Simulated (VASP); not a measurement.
These are PBEsol GGA, VASP's PBE PAW potentials (set 64) (plane waves; VASP) values and carry that method's errors.

The input files of a VASP run:

**INCAR**
```
! general
SYSTEM   =  AuZn
PREC     =  Accurate
ENCUT    =  500   ! plane-wave cut-off (eV)
LREAL    =  .False.   ! projection in real space or not
LASPH    =  .True.   ! aspherical one-centre terms

! electronic loop
EDIFF    =  1E-6   ! SCF stop (eV)
NELM     =  100
ALGO     =  Normal   ! blocked Davidson
LMAXMIX  =  6   ! l cut-off of mixed one-centre charges

! smearing
ISMEAR   =  1   ! Methfessel-Paxton
SIGMA    =  0.1   ! width (eV)

! functional
GGA      =  PS   ! PBEsol

! ions
IBRION   =  2   ! conjugate gradients
NSW      =  40   ! most ionic steps
ISIF     =  3   ! ions, shape and volume
EDIFFG   =  -0.02
PSTRESS  =  200   ! kbar

! output
LWAVE    =  .False.
LCHARG   =  .False.
```

KPOINTS:
```
Automatic mesh
0
Gamma
12 12 12
0 0 0
```

File POSCAR:
```
AuZn
1.0
  3.0223092171   0.0000000000   0.0000000000
  0.0000000000   3.0223092171   0.0000000000
  0.0000000000   0.0000000000   3.0223092171
Zn Au
1 1
Cart
  1.5111546086   1.5111546086   1.5111546086
  0.0000000000   0.0000000000   0.0000000000
```

POTCAR, in this order: Zn Au (PBE.64 set). Program: vasp_std.

Unless said otherwise, spin-orbit coupling is left out, though it shifts the bands of the heavy elements here.

Estimate the energy per atom (σ→0), pressure, band gap (on the k-mesh).

The energy per atom (σ→0) is -2.892 eV/atom. The band gap (on the k-mesh) is none (metal, semimetal or under 0.01 eV). The pressure comes out as 19.89 GPa.

File OSZICAR:
```
...
DAV:   5    -0.639899524371E+01   -0.23441E-03   -0.23441E-03  3108   0.476E-01    0.124E+01
DAV:   6    -0.583560571692E+01    0.56339E+00   -0.17310E+00  2639   0.168E+01    0.724E+00
DAV:   7    -0.579481702216E+01    0.40789E-01   -0.61818E-02  3326   0.466E+00    0.344E+00
DAV:   8    -0.578448160782E+01    0.10335E-01   -0.73799E-03  2940   0.105E+00    0.179E-01
DAV:   9    -0.578449737764E+01   -0.15770E-04   -0.24647E-04  2970   0.258E-01    0.499E-02
DAV:  10    -0.578450648439E+01   -0.91068E-05   -0.13631E-05  3318   0.501E-02    0.185E-02
DAV:  11    -0.578450662458E+01   -0.14018E-06   -0.20605E-06  1783   0.169E-02
   1 F= -.23383414E+01 E0= -.23381868E+01  d E =-.233834E+01
```

The compound is AuZn in the CsCl type structure. It was relaxed first under an external pressure of 20 GPa. The electron count is odd and the run is not spin-polarised, which forces a metal.
